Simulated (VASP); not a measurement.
Records of electronic-structure calculations.

```
A slab model of CdF2 (111), 2 units
1.0
     3.81131    0.00000    0.00000
    -1.90565    3.30069    0.00000
     0.00000    0.00000   22.66788
F Cd
4 2
Direct
  0.66667 0.33333 0.39081
  0.00000 0.00000 0.46454
  0.33333 0.66667 0.53546
  0.66667 0.33333 0.60919
  0.33333 0.66667 0.42805
  0.00000 0.00000 0.57195
# method: PBE; plane waves and PAW (F, Cd) (and 1 further level or step)
# program: VASP 6.6.1
# settings of one run: PAW datasets (F, Cd), PAW release PBE 64, 12×12×1 k-mesh, ENCUT 400 eV, ISMEAR 0, SIGMA 0.05 eV
# notes: Values taken over the cell’s volume include its vacuum. Semilocal band edges put the ionisation potential too low and the gap too small. The cell in the plane was kept as given and was not relaxed here.
# ionisation potential of the clean slab: 8.40 eV
# polarisability per area of the slab or monolayer: 0.336 Å
```

Measured cost of this study's runs, whether or not they are used above (VASP, PBE, CdF2, 6 atoms, k-mesh 12×12×1, cutoff 400 eV), all on 2 MPI ranks of AMD EPYC 7R43 (Zen 3), shared host:

| run | runs | wall time |
| --- | --- | --- |
| relaxation of atoms | 1 | 3.4 min |
| SCF, bands and DOS | 1 | 3 min |
| SCF | 2 | 94 to 98 s each |

[Lines on the potential files, build, host, timing and source positions are cut from VASP's logs without a mark.]

[Logs are printed without paths, hosts, clocks, repeated set-up lines and the standing remarks that a program may print on its own settings, such as how far it seeks lower states.]

[Hosts, paths, dates, database ids (printed as entryN), source tags and the programs' standing remarks are cut or masked in the printed files.]

[Runs that stopped without an error message from VASP are left out.]

[In band tables of VASP the shares of atoms and orbitals are scaled to a sum of 1 inside the atoms' spheres.]
